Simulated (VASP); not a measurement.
# YS (Fm-3m) in VASP: further runs, part 2 of 2

VASP 6.6.1. Earlier steps stand in the parts before.

**5. Single point, r2SCAN**

This run uses another cell than the first one, of 21.29 Å³/atom.

Contents of POSCAR:

```
YS
1.0
    0.0000000000      2.7715255168      2.7715255168
    2.7715255168      0.0000000000      2.7715255168
    2.7715255168      2.7715255168      0.0000000000
Y S
1 1
Direct
    0.0000000000      0.0000000000      0.0000000000
    0.5000000000      0.5000000000      0.5000000000
```

Contents of INCAR.step1:

```
  PREC = Accurate
  ENCUT = 550
  ISMEAR = -1
  SIGMA = 0.1
  LREAL = F
  LASPH = T
  NELM = 120
  NBANDS = 16
  GGA = PE
  ALGO = Normal
  EDIFF = 1E-5
  LWAVE = T
  LCHARG = F
  GGA_COMPAT = F
```

Contents of INCAR.step2:

```
  PREC = Accurate
  ENCUT = 550
  EDIFF = 1E-6
  ISMEAR = -1
  SIGMA = 0.1
  LREAL = F
  LASPH = T
  NELM = 120
  ALGO = Normal
  ISIF = 2
  LWAVE = F
  LCHARG = F
  METAGGA = R2SCAN
  LMIXTAU = T
  NBANDS = 16
  ISTART = 1
  GGA_COMPAT = F
```

Contents of KPOINTS:

```
regular mesh
0
Gamma
  6 6 6
```

Potentials or basis: VASP PAW PBE potentials, release 64 (Y_sv, S).

Started as:

```sh
$ cat potpaw_PBE.64/Y_sv/POTCAR potpaw_PBE.64/S/POTCAR > POTCAR
$ cp INCAR.step1 INCAR
$ mpirun -np 1 vasp_std > vasp.out
$ cp INCAR.step2 INCAR
$ mpirun -np 1 vasp_std > vasp.out
```

OUTCAR:

```text
PREC = Accurate
   ENCUT = 550
   EDIFF = 1E-6
   ISMEAR = -1
   LREAL = F
   LASPH = T
   NELM = 120
   ISIF = 2
   METAGGA = R2SCAN
   ISTART = 1

 ion  position               nearest neighbor table
   1  0.000  0.000  0.000-   2 2.77   2 2.77   2 2.77   2 2.77   2 2.77   2 2.77
   2  0.500  0.500  0.500-   1 2.77   1 2.77   1 2.77   1 2.77   1 2.77   1 2.77

  LATTYP: Found a face centered cubic cell.
 ALAT       =     5.5430510336

  Lattice vectors:

 A1 = (   0.0000000000,   2.7715255168,   2.7715255168)
 A2 = (   2.7715255168,   0.0000000000,   2.7715255168)
 A3 = (   2.7715255168,   2.7715255168,   0.0000000000)

Analysis of symmetry for initial positions (statically):
=====================================================================
 Subroutine PRICEL returns:
 Original cell was already a primitive cell.

 Routine SETGRP: Setting up the symmetry group for a
 face centered cubic supercell.

 Subroutine GETGRP returns: Found 48 space group operations
 (whereof 48 operations were pure point group operations)
 out of a pool of 48 trial point group operations.

The static configuration has the point symmetry O_h .

Analysis of symmetry for dynamics (positions and initial velocities):
=====================================================================
 Subroutine PRICEL returns:
 Original cell was already a primitive cell.

 Routine SETGRP: Setting up the symmetry group for a
 face centered cubic supercell.

 Subroutine GETGRP returns: Found 48 space group operations
 (whereof 48 operations were pure point group operations)
 out of a pool of 48 trial point group operations.

The dynamic configuration has the point symmetry O_h .

 Subroutine INISYM returns: Found 48 space group operations
 (whereof 48 operations are pure point group operations),
 and found     1 'primitive' translations

----------------------------------------------------------------------------------------

[... 102 lines left out ...]
     AMIX     =   0.40;   BMIX     =  1.00
     AMIX_MAG =   1.60;   BMIX_MAG =  1.00
  volume/ion in A,a.u.               =      21.29       143.67
  Fermi-wavevector in a.u.,A,eV,Ry     =   1.205486  2.278039 19.771947  1.453197
  Thomas-Fermi vector in A             =   2.341181
   LORBIT       =      0    0 simple, 1 ext, 2 COOP (PROOUT), +10 PAW based schemes
   METAGGA = R2SCAN    functional components
   LHFCALC =     F    Hartree Fock is set to
   AEXX    =    0.0000 exact exchange contribution
   IVDW    =     0    specifies the selected vdW correction
   LEPSILON=     F    determine dielectric tensor
   LRPA    =     F    only Hartree local field effects (RPA)
 non-spin polarized calculation
  energy-cutoff  :      550.00
  volume of cell :       42.58
 maximum number of plane-waves:      1272
 NGX is ok and might be reduce to    30
   NGX = 15   NGY = 15   NGZ = 15

 number of electron      16.9999999 magnetization

 Free energy of the ion-electron system (eV)
  ---------------------------------------------------
  ext. energy  EPLUGINS =         0.00000000
  ---------------------------------------------------
  free energy    TOTEN  =       -32.87117937 eV

  energy without entropy =      -32.85431925  energy(sigma->0) =      -32.86274931

 E-fermi :   6.9951     XC(G=0): -10.9124

 val. band max:        6.9784409822   @ k =   0.1667   0.0000   0.0000
 cond. band min:       7.2530159553   @ k =   0.1667   0.0000   0.0000
 fundamental gap:      0.2745749731
 Fermi energy:         6.9951252847

 k-point     1 :       0.0000    0.0000    0.0000
  band No.  band energies     occupation
      1     -38.3225      2.00000
      2     -17.5988      2.00000
      3     -17.5988      2.00000
      4     -17.5988      2.00000
      5      -9.0894      2.00000
      6       2.9644      2.00000
[... 281 lines left out ...]
      3     -17.7534      2.00000
      4     -17.7323      2.00000
      5      -8.2923      2.00000
      6       0.9789      2.00000
[... 8 lines left out ...]
     15      14.5962      0.00000
     16      16.2963      0.00000

------------------------ aborting loop because EDIFF is reached ----------------------------------------

  FORCE on cell =-STRESS in cart. coord.  units (eV):
  Direction    XX          YY          ZZ          XY          YZ          ZX
  --------------------------------------------------------------------------------------
  -------------------------------------------------------------------------------------
  Total       -0.2790750     -0.2790750     -0.2790750      0.0000000     -0.0000000      0.0000000
  in kB      -10.5013420    -10.5013420    -10.5013420      0.0000000     -0.0000000      0.0000000
  external PRESSURE =     -10.5013420 kB  Pullay stress =       0.0000000 kB

 VOLUME and BASIS-vectors are now :
 -----------------------------------------------------------------------------
  energy-cutoff  :      550.00
  volume of cell :       42.58
      direct lattice vectors                 reciprocal lattice vectors
     0.000000000  2.771525517  2.771525517    -0.180406060  0.180406060  0.180406060
     2.771525517  0.000000000  2.771525517     0.180406060 -0.180406060  0.180406060
     2.771525517  2.771525517  0.000000000     0.180406060  0.180406060 -0.180406060

 POSITION                                       TOTAL-FORCE (eV/Angst)
 -----------------------------------------------------------------------------------
      0.00000      0.00000      0.00000         0.000000      0.000000      0.000000
      2.77153      2.77153      2.77153        -0.000000     -0.000000     -0.000000
 -----------------------------------------------------------------------------------
    total drift:                               -0.000000      0.000000      0.000000

  FREE ENERGIE OF THE ION-ELECTRON SYSTEM (eV)
  ---------------------------------------------------
  free  energy   TOTEN  =       -32.8711793695 eV

  energy  without entropy=      -32.8543192537  energy(sigma->0) =      -32.86274931
```

OUTCAR.step1:

```text
PREC = Accurate
   ENCUT = 550
   ISMEAR = -1
   LREAL = F
   LASPH = T
   NELM = 120
[... 512 lines left out ...]
 -----------------------------------------------------------------------------------
      0.00000      0.00000      0.00000        -0.000000     -0.000000     -0.000000
      2.77153      2.77153      2.77153         0.000000      0.000000      0.000000
 -----------------------------------------------------------------------------------
    total drift:                               -0.000000      0.000000      0.000000

  FREE ENERGIE OF THE ION-ELECTRON SYSTEM (eV)
  ---------------------------------------------------
  free  energy   TOTEN  =       -14.6311819487 eV

  energy  without entropy=      -14.6133129839  energy(sigma->0) =      -14.62224747
```

Run time: 30 s. Hardware: 1 thread of Intel Xeon 6975P-C (Granite Rapids), shared host; peak memory 0.19 GiB.

What came out:

```yaml
Free_energy: -32.8712 eV
Pressure: -1.1 GPa
Band_gap_on_the_k_mesh: zero (an odd number of electrons rules out a gap without spin polarisation)
```

Caveat: the PAW data sets were made with another functional, which shifts forces and pressure a little.

**6. Single point, r2SCAN**

Contents of POSCAR:

```
YS
1.0
    0.0000000000      2.7640600749      2.7640600749
    2.7640600749      0.0000000000      2.7640600749
    2.7640600749      2.7640600749      0.0000000000
Y S
1 1
Direct
    0.0000000000      0.0000000000      0.0000000000
    0.5000000000      0.5000000000      0.5000000000
```

Contents of INCAR.step1:

```
SYSTEM = YS
PREC = Accurate
ENCUT = 550
ISMEAR = -1
SIGMA = 0.1
LREAL = .FALSE.
LASPH = .TRUE.
NELM = 120
NBANDS = 16
GGA = PE
ALGO = Normal
EDIFF = 1E-5
LWAVE = .TRUE.
LCHARG = .FALSE.
GGA_COMPAT = .FALSE.
```

Contents of INCAR.step2:

```
SYSTEM = YS
PREC = Accurate
ENCUT = 550
EDIFF = 1E-6
ISMEAR = -1
SIGMA = 0.1
LREAL = .FALSE.
LASPH = .TRUE.
NELM = 120
ALGO = Normal
ISIF = 2
LWAVE = .FALSE.
LCHARG = .TRUE.
METAGGA = R2SCAN
LMIXTAU = .TRUE.
LELF = .TRUE.
LVHAR = .TRUE.
NBANDS = 16
ISTART = 1
GGA_COMPAT = .FALSE.
```

Contents of KPOINTS:

```
Automatic mesh
0
G
  7 7 7
  0 0 0
```

Potentials or basis: VASP PAW PBE potentials, release 64 (Y_sv, S).

Started as:

```sh
$ cat potpaw_PBE.64/Y_sv/POTCAR potpaw_PBE.64/S/POTCAR > POTCAR
$ cp INCAR.step1 INCAR
$ mpirun -np 1 vasp_std > vasp.out
$ cp INCAR.step2 INCAR
$ mpirun -np 1 vasp_std > vasp.out
```

Wall time 44 s (1 thread of Intel Xeon 6975P-C (Granite Rapids), shared host); peak memory 0.19 GiB.

It converged, with:

```yaml
Free_energy: -32.8408 eV
Pressure: -0.1 GPa
Band_gap_on_the_k_mesh: zero (an odd number of electrons rules out a gap without spin polarisation)
```

Levels at points of the mesh, in eV from the Fermi level:
```tsv
k point	band 6	band 7	band 8	band 9	band 10	band 11	band 12	band 13
(0.00, 0.00, 0.00)	-4.04	-4.04	-4.04	-0.28	-0.28	-0.28	0.58	0.58
```

Caveat: the PAW data sets were made with another functional, which shifts forces and pressure a little.

**7. The runs side by side**

| cell | k mesh | gap on the mesh (eV) | pressure (GPa) |
| --- | --- | --- | --- |
| a = 3.907 Å, angles 60.0°, 2 atoms | 6 × 6 × 6 | none | -0.1 |
| a = 3.893 Å, angles 60.0°, 2 atoms | 6 × 6 × 6 | none | 0.9 |
| a = 3.920 Å, angles 60.0°, 2 atoms | 6 × 6 × 6 | none | -1.1 |
| a = 3.909 Å, angles 60.0°, 2 atoms | 7 × 7 × 7 | none | -0.1 |

Alike in all rows: task single point; level r2SCAN; potentials or basis VASP PAW PBE potentials, release 64 (Y_sv, S); no spin polarisation; cutoff (eV) 550; smearing fermi-dirac 0.1 eV.

Caveats: the PAW data sets were made with another functional, which shifts forces and pressure a little.

Absolute energies hang on the potentials; compare differences alone.
